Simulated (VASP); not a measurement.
# LaBi (Pm-3m) in VASP: notebook

Runs on LaBi. Level: PBE. Tasks: single point.

All numbers are computed with VASP 6.6.1; they aren't measurements. Logs are shortened: lines on timing, memory, paths and dates and some standing lists are left out, and cuts for length are marked.

## 1. The cell of the first run

The structure is cubic, space group Pm-3m (No. 221). Conventional cell: a = 4.052 Å, b = 4.052 Å, c = 4.052 Å, α = 90.00°, β = 90.00°, γ = 90.00°. La (site symmetry m-3m) has 8 Bi at 3.51 Å and 6 La at 4.05 Å within 4.6 Å. Within 4.6 Å of Bi (site symmetry m-3m) lie 8 La at 3.51 Å and 6 Bi at 4.05 Å.

## 2. Single point, PBE

INCAR

```
SYSTEM = LaBi
PREC = Accurate
ENCUT = 500
EDIFF = 1E-6
ISMEAR = -1
SIGMA = 0.02
LREAL = .FALSE.
LASPH = .TRUE.
NELM = 200
ALGO = Normal
ISIF = 2
LWAVE = .FALSE.
LCHARG = .FALSE.
GGA = PE
NBANDS = 20
GGA_COMPAT = .FALSE.
LMAXMIX = 6
```

KPOINTS

```
regular mesh
0
G
  6 6 6
  0 0 0
```

POSCAR

```
LaBi
1.0
    4.0522451217      0.0000000000      0.0000000000
    0.0000000000      4.0522451217      0.0000000000
    0.0000000000      0.0000000000      4.0522451217
La Bi
1 1
Direct
    0.0000000000      0.0000000000      0.0000000000
    0.5000000000      0.5000000000      0.5000000000
```

Potentials or basis: VASP PAW PBE potentials, release 64 (La, Bi_d).

Command:

```
$ cat potpaw_PBE.64/La/POTCAR potpaw_PBE.64/Bi_d/POTCAR > POTCAR
$ mpirun -np 1 vasp_std > vasp.out
```

OUTCAR:

```text
SYSTEM = LaBi
   PREC = Accurate
   ENCUT = 500
   EDIFF = 1E-6
   ISMEAR = -1
   LREAL = .FALSE.
   LASPH = .TRUE.
   NELM = 200
   ISIF = 2
   GGA = PE

 ion  position               nearest neighbor table
   1  0.000  0.000  0.000-   2 3.51   2 3.51   2 3.51   2 3.51   2 3.51   2 3.51   2 3.51   2 3.51

   2  0.500  0.500  0.500-   1 3.51   1 3.51   1 3.51   1 3.51   1 3.51   1 3.51   1 3.51   1 3.51

  LATTYP: Found a simple cubic cell.
 ALAT       =     4.0522451217

  Lattice vectors:

 A1 = (   4.0522451217,   0.0000000000,   0.0000000000)
 A2 = (   0.0000000000,   4.0522451217,   0.0000000000)
 A3 = (   0.0000000000,   0.0000000000,   4.0522451217)

Analysis of symmetry for initial positions (statically):
=====================================================================
 Subroutine PRICEL returns:
 Original cell was already a primitive cell.

 Routine SETGRP: Setting up the symmetry group for a
 simple cubic supercell.

 Subroutine GETGRP returns: Found 48 space group operations
 (whereof 48 operations were pure point group operations)
 out of a pool of 48 trial point group operations.

The static configuration has the point symmetry O_h .

Analysis of symmetry for dynamics (positions and initial velocities):
=====================================================================
 Subroutine PRICEL returns:
 Original cell was already a primitive cell.

 Routine SETGRP: Setting up the symmetry group for a
 simple cubic supercell.

 Subroutine GETGRP returns: Found 48 space group operations
 (whereof 48 operations were pure point group operations)
 out of a pool of 48 trial point group operations.

The dynamic configuration has the point symmetry O_h .

 Subroutine INISYM returns: Found 48 space group operations
 (whereof 48 operations are pure point group operations),
 and found     1 'primitive' translations

----------------------------------------------------------------------------------------

                                     Primitive cell

  volume of cell :      66.5407

  direct lattice vectors                    reciprocal lattice vectors
     4.052245122  0.000000000  0.000000000     0.246776779  0.000000000  0.000000000
     0.000000000  4.052245122  0.000000000     0.000000000  0.246776779  0.000000000
     0.000000000  0.000000000  4.052245122     0.000000000  0.000000000  0.246776779

  length of vectors
     4.052245122  4.052245122  4.052245122     0.246776779  0.246776779  0.246776779

  position of ions in fractional coordinates (direct lattice)
     0.000000000  0.000000000  0.000000000
     0.500000000  0.500000000  0.500000000

  ion indices of the primitive-cell ions
   primitive index   ion index
                 1           1
                 2           2

----------------------------------------------------------------------------------------

 KPOINTS: regular mesh

Automatic generation of k-mesh.
 Grid dimensions read from file:
 generate k-points for:    6    6    6

 Generating k-lattice:

  Cartesian coordinates                     Fractional coordinates (reciprocal lattice)
     0.041129463  0.000000000  0.000000000     0.166666667  0.000000000  0.000000000
     0.000000000  0.041129463  0.000000000     0.000000000  0.166666667  0.000000000
     0.000000000  0.000000000  0.041129463     0.000000000  0.000000000  0.166666667

  Length of vectors
     0.041129463  0.041129463  0.041129463

  Shift w.r.t. Gamma in fractional coordinates (k-lattice)
     0.000000000  0.000000000  0.000000000

 Subroutine IBZKPT returns following result:
 ===========================================

 Found     20 irreducible k-points:

 Following reciprocal coordinates:
            Coordinates               Weight
  0.000000  0.000000  0.000000      1.000000
  0.166667  0.000000  0.000000      6.000000
  0.333333  0.000000  0.000000      6.000000
  0.500000  0.000000  0.000000      3.000000
  0.166667  0.166667  0.000000     12.000000
  0.333333  0.166667  0.000000     24.000000
[... 12 lines left out ...]
  0.500000  0.500000  0.333333      6.000000
  0.500000  0.500000  0.500000      1.000000
   k-points           NKPTS =     20   k-points in BZ     NKDIM =     20   number of bands    NBANDS=     20
   number of dos      NEDOS =    301   number of ions     NIONS =      2
   total plane-waves  NPLWV =  27000
   dimension x,y,z NGX =    30 NGY =   30 NGZ =   30
   dimension x,y,z NGXF=    60 NGYF=   60 NGZF=   60
   ions per type =               1   1
   NGX,Y,Z   is equivalent  to a cutoff of  12.31, 12.31, 12.31 a.u.
   NGXF,Y,Z  is equivalent  to a cutoff of  24.62, 24.62, 24.62 a.u.
 SYSTEM =  LaBi
   PREC   = accura    normal or accurate (medium, high low for compatibility)
   ISTART =      0    job   : 0-new  1-cont  2-samecut
   ICHARG =      2    charge: 1-file 2-atom 10-const
   ISPIN  =      1    spin polarized calculation?
   LNONCOLLINEAR =      F non collinear calculations
   LSORBIT =      F    spin-orbit coupling
   LASPH  =      T    aspherical Exc in radial PAW
   ENCUT  =  500.0 eV  36.75 Ry    6.06 a.u.   7.39  7.39  7.39*2*pi/ulx,y,z
   NELM   =    200;   NELMIN=  2; NELMDL= -5     # of ELM steps
   EDIFF  = 0.1E-05   stopping-criterion for ELM
   LREAL  =      F    real-space projection
   EDIFFG = 0.1E-04   stopping-criterion for IOM
   NSW    =      0    number of steps for IOM
   IBRION =     -1    ionic relax: 0-MD 1-quasi-New 2-CG
   NFREE  =      0    steps in history (QN), initial steepest desc. (CG)
   ISIF   =      2    stress and relaxation
   ISYM   =      2    0-nonsym 1-usesym 2-fastsym
   POTIM  = 0.5000    time-step for ionic-motion
   TEBEG  =    0.0;   TEEND  =   0.0 temperature during run
   PSTRESS=    0.0 pullay stress
   NELECT =      26.0000    total number of electrons
   NUPDOWN=      -1.0000    fix difference up-down
   EMIN   =  10.00;   EMAX   =-10.00  energy-range for DOS
   EFERMI =   0.00;   METHOD = LEGACY
   ISMEAR =    -1;   SIGMA  =   0.02  broadening in eV -4-tet -1-fermi 0-gaus
   EFERMI_NEDOS =   21; number of points for ismear=-14 and -15
   IALGO  =     38    algorithm
   IMIX   =      4    mixing-type and parameters
     AMIX     =   0.40;   BMIX     =  1.00
     AMIX_MAG =   1.60;   BMIX_MAG =  1.00
  volume/ion in A,a.u.               =      33.27       224.52
  Fermi-wavevector in a.u.,A,eV,Ry     =   1.196842  2.261704 19.489411  1.432431
  Thomas-Fermi vector in A             =   2.332772
   LORBIT       =      0    0 simple, 1 ext, 2 COOP (PROOUT), +10 PAW based schemes
   GGA     = PE    functional components
   LHFCALC =     F    Hartree Fock is set to
   AEXX    =    0.0000 exact exchange contribution
   IVDW    =     0    specifies the selected vdW correction
   LEPSILON=     F    determine dielectric tensor
   LRPA    =     F    only Hartree local field effects (RPA)
 non-spin polarized calculation
  energy-cutoff  :      500.00
  volume of cell :       66.54
 maximum number of plane-waves:      1743
 NGX is ok and might be reduce to    30
   NGX = 15   NGY = 15   NGZ = 15

 number of electron      26.0000001 magnetization

 Free energy of the ion-electron system (eV)
  ---------------------------------------------------
  ext. energy  EPLUGINS =         0.00000000
  ---------------------------------------------------
  free energy    TOTEN  =       -10.43942827 eV

  energy without entropy =      -10.43496547  energy(sigma->0) =      -10.43719687

 E-fermi :   8.1088     XC(G=0):  -9.9478

 val. band max:        8.0954246338   @ k =   0.1667   0.0000   0.0000
 cond. band min:       8.1108382299   @ k =   0.1667   0.1667   0.0000
 fundamental gap:      0.0154135961
 Fermi energy:         8.1087514516

 k-point     1 :       0.0000    0.0000    0.0000
  band No.  band energies     occupation
      1     -25.0781      2.00000
      2     -13.8431      2.00000
      3     -13.8431      2.00000
      4     -13.8336      2.00000
      5     -13.8336      2.00000
      6     -13.8336      2.00000
[... 12 lines left out ...]
     19       9.8343      0.00000
     20      10.4696      0.00000

 k-point     2 :       0.1667    0.0000    0.0000
  band No.  band energies     occupation
      1     -25.0712      2.00000
      2     -13.8426      2.00000
      3     -13.8378      2.00000
      4     -13.8378      2.00000
      5     -13.8345      2.00000
      6     -13.8333      2.00000
[... 12 lines left out ...]
     19       9.8228      0.00000
     20      10.1316      0.00000

 k-point     3 :       0.3333    0.0000    0.0000
  band No.  band energies     occupation
      1     -25.0573      2.00000
      2     -13.8462      2.00000
      3     -13.8462      2.00000
      4     -13.8417      2.00000
      5     -13.8327      2.00000
      6     -13.8176      2.00000
[... 12 lines left out ...]
     19       9.8008      0.00000
     20       9.9557      0.00000

 k-point     4 :       0.5000    0.0000    0.0000
  band No.  band energies     occupation
      1     -25.0504      2.00000
      2     -13.8503      2.00000
      3     -13.8503      2.00000
      4     -13.8413      2.00000
      5     -13.8324      2.00000
      6     -13.8092      2.00000
[... 12 lines left out ...]
     19       9.7919      0.00000
     20       9.9300      0.00000

 k-point     5 :       0.1667    0.1667    0.0000
  band No.  band energies     occupation
      1     -25.0644      2.00000
      2     -13.8412      2.00000
      3     -13.8382      2.00000
      4     -13.8380      2.00000
      5     -13.8361      2.00000
      6     -13.8299      2.00000
[... 12 lines left out ...]
     19       9.8092      0.00000
     20      10.0027      0.00000

 k-point     6 :       0.3333    0.1667    0.0000
  band No.  band energies     occupation
      1     -25.0509      2.00000
      2     -13.8474      2.00000
      3     -13.8450      2.00000
      4     -13.8358      2.00000
      5     -13.8357      2.00000
      6     -13.8141      2.00000
[... 12 lines left out ...]
     19       9.7923      0.00000
     20       9.9253      0.00000

 k-point     7 :       0.5000    0.1667    0.0000
  band No.  band energies     occupation
      1     -25.0441      2.00000
      2     -13.8505      2.00000
      3     -13.8486      2.00000
      4     -13.8353      2.00000
      5     -13.8352      2.00000
      6     -13.8057      2.00000
[... 12 lines left out ...]
     19       9.7913      0.00000
     20       9.9265      0.00000
[... 185 lines left out ...]
 k-point    16 :       0.5000    0.5000    0.1667
  band No.  band energies     occupation
      1     -25.0188      2.00000
      2     -13.8549      2.00000
      3     -13.8498      2.00000
      4     -13.8498      2.00000
      5     -13.8149      2.00000
      6     -13.7882      2.00000
[... 12 lines left out ...]
     19       9.9183      0.00000
     20       9.9541      0.00000

 k-point    17 :       0.3333    0.3333    0.3333
  band No.  band energies     occupation
      1     -25.0188      2.00000
      2     -13.8580      2.00000
      3     -13.8580      2.00000
      4     -13.8488      2.00000
      5     -13.8016      2.00000
      6     -13.8016      2.00000
[... 12 lines left out ...]
     19       9.8780      0.00000
     20       9.9509      0.00000

 k-point    18 :       0.5000    0.3333    0.3333
  band No.  band energies     occupation
      1     -25.0123      2.00000
      2     -13.8635      2.00000
      3     -13.8568      2.00000
      4     -13.8547      2.00000
      5     -13.8013      2.00000
      6     -13.7926      2.00000
[... 12 lines left out ...]
     19       9.9013      0.00000
     20       9.9391      0.00000

 k-point    19 :       0.5000    0.5000    0.3333
  band No.  band energies     occupation
      1     -25.0059      2.00000
      2     -13.8636      2.00000
      3     -13.8621      2.00000
      4     -13.8621      2.00000
      5     -13.7967      2.00000
      6     -13.7878      2.00000
[... 12 lines left out ...]
     19       9.8981      0.00000
     20       9.9260      0.00000

 k-point    20 :       0.5000    0.5000    0.5000
  band No.  band energies     occupation
      1     -24.9993      2.00000
      2     -13.8681      2.00000
      3     -13.8681      2.00000
      4     -13.8681      2.00000
      5     -13.7876      2.00000
      6     -13.7876      2.00000
[... 12 lines left out ...]
     19       9.8894      0.00000
     20       9.9233      0.00000

------------------------ aborting loop because EDIFF is reached ----------------------------------------

  FORCE on cell =-STRESS in cart. coord.  units (eV):
  Direction    XX          YY          ZZ          XY          YZ          ZX
  --------------------------------------------------------------------------------------
  -------------------------------------------------------------------------------------
  Total       -0.0534548     -0.0534548     -0.0534548      0.0000000     -0.0000000      0.0000000
  in kB       -1.2870932     -1.2870932     -1.2870932      0.0000000     -0.0000000      0.0000000
  external PRESSURE =      -1.2870932 kB  Pullay stress =       0.0000000 kB

 VOLUME and BASIS-vectors are now :
 -----------------------------------------------------------------------------
  energy-cutoff  :      500.00
  volume of cell :       66.54
      direct lattice vectors                 reciprocal lattice vectors
     4.052245122  0.000000000  0.000000000     0.246776779  0.000000000  0.000000000
     0.000000000  4.052245122  0.000000000     0.000000000  0.246776779  0.000000000
     0.000000000  0.000000000  4.052245122     0.000000000  0.000000000  0.246776779

 POSITION                                       TOTAL-FORCE (eV/Angst)
 -----------------------------------------------------------------------------------
      0.00000      0.00000      0.00000         0.000000      0.000000      0.000000
      2.02612      2.02612      2.02612         0.000000      0.000000      0.000000
 -----------------------------------------------------------------------------------
    total drift:                                0.000000      0.000000      0.000000

  FREE ENERGIE OF THE ION-ELECTRON SYSTEM (eV)
  ---------------------------------------------------
  free  energy   TOTEN  =       -10.4394282695 eV

  energy  without entropy=      -10.4349654736  energy(sigma->0) =      -10.43719687
```

Run time: 23 s. Hardware: 1 thread of Intel Xeon 8481C, shared host; peak memory 0.19 GiB.

What came out:

```yaml
Free_energy: -10.4394 eV
Pressure: -0.1 GPa
Band_gap_on_the_k_mesh: zero (bands 13 and 14 overlap by 0.50 eV)
```

Levels at points of the mesh, in eV from the Fermi level:
| k point | band 11 | band 12 | band 13 | band 14 | band 15 | band 16 |
| --- | --- | --- | --- | --- | --- | --- |
| (0.00, 0.00, 0.00) | -0.64 | -0.64 | 0.24 | 0.24 | 0.24 | 1.56 |
| (0.50, 0.00, 0.00) | -4.11 | -0.71 | -0.71 | -0.10 | 1.29 | 1.48 |
| (0.50, 0.50, 0.00) | -2.13 | -2.13 | -0.30 | 0.62 | 1.50 | 1.50 |
| (0.50, 0.50, 0.50) | -3.46 | -3.46 | -3.46 | 1.56 | 1.56 | 1.56 |

Caveat: the structure was generated, so it needn't be the stable form of LaBi; spin-orbit coupling is left out, which moves the levels of the heavy elements.

## 3. Single point, PBE (35.27 Å³/atom)

This run uses another cell than the first one, of 35.27 Å³/atom.

INCAR

```
SYSTEM = LaBi
ALGO = Normal
EDIFF = 1E-6
ENCUT = 500
GGA = PE
GGA_COMPAT = .FALSE.
ISIF = 2
ISMEAR = -1
LASPH = .TRUE.
LCHARG = .TRUE.
LELF = .TRUE.
LMAXMIX = 6
LREAL = .FALSE.
LVHAR = .TRUE.
LWAVE = .FALSE.
NBANDS = 20
NELM = 200
PREC = Accurate
SIGMA = 0.02
```

KPOINTS

```
k-points
0
G
  6 6 6
  0 0 0
```

POSCAR

```
LaBi
1.0
    4.1317210857      0.0000000000      0.0000000000
    0.0000000000      4.1317210857      0.0000000000
    0.0000000000      0.0000000000      4.1317210857
La Bi
1 1
Direct
    0.0000000000      0.0000000000      0.0000000000
    0.5000000000      0.5000000000      0.5000000000
```

Potentials or basis: VASP PAW PBE potentials, release 64 (La, Bi_d).

Command:

```
$ cat potpaw_PBE.64/La/POTCAR potpaw_PBE.64/Bi_d/POTCAR > POTCAR
$ mpirun -np 1 vasp_std > vasp.out
```

Run time: 28 s. Hardware: 1 thread of Intel Xeon 8481C, shared host; peak memory 0.19 GiB.

It converged, with:

```
Free energy            : -10.4046 eV
Pressure               : -2.7 GPa
Band gap on the k mesh : zero (bands 13 and 14 overlap by 0.38 eV)
```

Levels at points of the mesh, in eV from the Fermi level:
```csv
k point,band 11,band 12,band 13,band 14,band 15,band 16
"(0.00, 0.00, 0.00)",-0.55,-0.55,0.18,0.18,0.18,1.40
"(0.50, 0.00, 0.00)",-3.94,-0.67,-0.67,-0.04,1.17,1.32
"(0.50, 0.50, 0.00)",-2.08,-2.08,-0.30,0.56,1.34,1.34
"(0.50, 0.50, 0.50)",-3.24,-3.24,-3.24,1.39,1.39,1.39
```

Caveat: the structure was generated, so it needn't be the stable form of LaBi; spin-orbit coupling is left out, which moves the levels of the heavy elements.

The gap in the log of VASP goes by the Fermi energy; the results here count the filled bands.